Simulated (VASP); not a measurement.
Method: PBE GGA, VASP's PBE PAW potentials (set 64) (plane waves; VASP).

VASP input:

File POSCAR:
```
ZrO2
1
    3.6559730000     0.0000000000     0.0000000000
    0.0000000000     3.6559730000     0.0000000000
    0.0000000000     0.0000000000     5.3061500000
Zr O
2 4
Direct
  0.0000000000   0.0000000000   0.0000000000
  0.5000000000   0.5000000000   0.5000000000
  0.0000000000   0.5000000000   0.3017700000
  0.0000000000   0.5000000000   0.8017700000
  0.5000000000   0.0000000000   0.1982300000
  0.5000000000   0.0000000000   0.6982300000
```

**KPOINTS**
```
Regular mesh
0
Gamma
 7 7 5
0 0 0
```

INCAR:
```
SYSTEM = ZrO2
PREC = Accurate; ENCUT = 400; LREAL = .False.
LASPH = .True.
EDIFF = 1E-6; NELM = 100; ALGO = Normal
LMAXMIX = 4
ISMEAR = 0; SIGMA = 0.01
GGA = PE
ISIF = 2
LWAVE = .False.; LCHARG = .False.
```

POTCAR, in this order: Zr_sv O (PBE.64 set). Program: vasp_std.

At this cut-off the stress carries a Pulay error, which pulls relaxed volumes low.

**Question.** Predict the energy per atom (σ→0), pressure, largest force.

**Answer.** 
```
Item                           Result
---------------------  --------------
energy per atom (σ→0)  -9.563 eV/atom
pressure                   -11.77 GPa
largest force              0.225 eV/Å
```

**OSZICAR**
```
...
DAV:   8    -0.573767484865E+02    0.35440E-01   -0.38684E-01  1984   0.453E+00    0.118E+00
DAV:   9    -0.573786659167E+02   -0.19174E-02   -0.68375E-02  2180   0.138E+00    0.506E-01
DAV:  10    -0.573797970402E+02   -0.11311E-02   -0.23649E-02  1924   0.112E+00    0.295E-01
DAV:  11    -0.573795037030E+02    0.29334E-03   -0.54767E-03  1792   0.494E-01    0.142E-01
DAV:  12    -0.573794503450E+02    0.53358E-04   -0.50470E-04  1872   0.153E-01    0.310E-02
DAV:  13    -0.573794566502E+02   -0.63052E-05   -0.45272E-05  2352   0.450E-02    0.913E-03
DAV:  14    -0.573794572853E+02   -0.63506E-06   -0.18264E-06  1340   0.859E-03
   1 F= -.57379457E+02 E0= -.57379457E+02  d E =-.452926E-31
```

The structure is a computed database's tetragonal ZrO2 entry (P4_2/nmc) with its cell scaled, which also shifts the pressure; how this phase stands against other phases isn't given here. The cell was not relaxed at this level.
